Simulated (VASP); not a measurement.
```
CELL_PARAMETERS angstrom
      0.00000     2.88059     2.88059
      2.88059     0.00000     2.88059
      2.88059     2.88059     0.00000
ATOMIC_POSITIONS crystal
  Cd 0.00000 0.00000 0.00000
  S  0.25000 0.25000 0.25000
```

The numbers are results of LDA (Ceperley-Alder, Perdew-Zunger), VASP's LDA PAW potentials (set 64) (plane waves; VASP), not measurements. Run with 480 eV cut-off, 10×10×10 Γ-centred mesh, Gaussian smearing of 0.050 eV, potentials Cd S.

Each row applies one change to this cell, which was relaxed at other settings and keeps the small stress of the first row; at a fixed cut-off the stress holds a Pulay part, so it need not integrate to ΔE exactly. Stress is in GPa, positive when the cell is compressed; gaps are those on the k-mesh, and 0.00 means metallic.

| change | ΔE (meV/atom) | σxx | σyy | σzz | largest shear component, with its sign (GPa) | gap (eV) |
|---|---|---|---|---|---|---|
| none | 0.0 | 0.35 | 0.35 | 0.35 | 0.00 | 0.97 |
| isotropic strain of +0.5 % | 0.2 | -0.66 | -0.66 | -0.66 | 0.00 | 0.94 |
| isotropic strain of -0.5 % | ? | ? | ? | ? | ? | ? |
| isotropic strain of +1.0 % | ? | ? | ? | ? | ? | ? |
| isotropic strain of -1.0 % | 6.7 | 2.60 | 2.60 | 2.60 | 0.00 | 1.04 |
| isotropic strain of +1.5 % | 7.2 | -2.46 | -2.46 | -2.46 | 0.00 | 0.88 |
| isotropic strain of -1.5 % | 13.8 | 3.85 | 3.85 | 3.85 | 0.00 | 1.07 |
| isotropic strain of +2.0 % | 13.7 | -3.26 | -3.26 | -3.26 | 0.00 | 0.84 |
| isotropic strain of -2.0 % | 23.8 | 5.20 | 5.20 | 5.20 | 0.00 | 1.10 |
| isotropic strain of +2.5 % | 22.0 | -4.00 | -4.00 | -4.00 | 0.00 | 0.81 |
| isotropic strain of -2.5 % | 36.5 | 6.64 | 6.64 | 6.64 | 0.00 | 1.13 |
| isotropic strain of +3.0 % | 32.2 | -4.69 | -4.69 | -4.69 | 0.00 | 0.78 |
| isotropic strain of -3.0 % | 52.4 | 8.19 | 8.19 | 8.19 | 0.00 | 1.16 |

Q: Fill in the missing entries.

A: 
- isotropic strain of -0.5 %, ΔE (meV/atom): 2.1
- isotropic strain of -0.5 %, σxx: 1.43
- isotropic strain of -0.5 %, σyy: 1.43
- isotropic strain of -0.5 %, σzz: 1.43
- isotropic strain of -0.5 %, largest shear component, with its sign (GPa): 0.00
- isotropic strain of -0.5 %, gap (eV): 1.00
- isotropic strain of +1.0 %, ΔE (meV/atom): 2.6
- isotropic strain of +1.0 %, σxx: -1.59
- isotropic strain of +1.0 %, σyy: -1.59
- isotropic strain of +1.0 %, σzz: -1.59
- isotropic strain of +1.0 %, largest shear component, with its sign (GPa): 0.00
- isotropic strain of +1.0 %, gap (eV): 0.91

Failed runs are left out, and for metals the shear rows, which the mesh's noise covers.

The compound is CdS in the zinc blende structure, a metastable form; wurtzite is the usual one.
